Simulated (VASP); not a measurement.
A convergence study with VASP on CoSi2 (space group no. 225 when undisturbed): a few settings are varied, all else stays as given below, so the limit is that of these other settings. One atom is moved off its site, so that forces are finite.

```yaml
crystal:
  lattice:
    - [0.00000, 2.67196, 2.67196]
    - [2.67196, 0.00000, 2.67196]
    - [2.67196, 2.67196, 0.00000]
  atoms:
    - { symbol: Co, position: [0.00936, 0.00936, 0.99064] }
    - { symbol: Si, position: [0.25000, 0.25000, 0.25000] }
    - { symbol: Si, position: [0.75000, 0.75000, 0.75000] }
```

Level of theory: PBEsol GGA, VASP's PBE PAW potentials (set 64) (plane waves; VASP 6.6.1). The last row used: 300 eV cut-off, 11×11×11 Γ-centred mesh, Fermi-Dirac smearing of 0.10 eV, potentials Co Si.

```
setting        E (eV/atom)  pressure (GPa)  largest force (eV/Å)  irreducible k-points
-------------  -----------  --------------  --------------------  --------------------
EDIFF = 1E-01            ?           -1.82                     ?                   126
EDIFF = 1E-02      -6.9854           -6.70                 0.590                   126
EDIFF = 1E-03      -6.9854           -5.78                 0.587                   126
EDIFF = 1E-04      -6.9854           -3.01                 0.586                   126
EDIFF = 1E-05      -6.9854           -3.11                 0.586                   126
EDIFF = 1E-06      -6.9854               ?                 0.586                   126
EDIFF = 1E-07      -6.9854           -3.23                 0.586                   126
EDIFF = 1E-08      -6.9854           -3.18                 0.586                   126
EDIFF = 1E-10      -6.9854           -3.18                 0.586                   126
EDIFF = 1E-12      -6.9854           -3.18                 0.586                   126
```

Question: What belongs in the gaps?

Answer: 
- EDIFF = 1E-01, E (eV/atom): -6.9851
- EDIFF = 1E-01, largest force (eV/Å): 0.564
- EDIFF = 1E-06, pressure (GPa): -3.16

Left out are rungs that failed or repeat a setting and relaxations that didn't move; long series are thinned to 24 rows.

The structure is a typed CoSi2 crystal (space group no. 225). The cell was not relaxed at this level, it is distorted from the ideal structure. The run is not spin-polarised, so no magnetic state was tried. The electron count is odd and the run is not spin-polarised, which forces a metal.
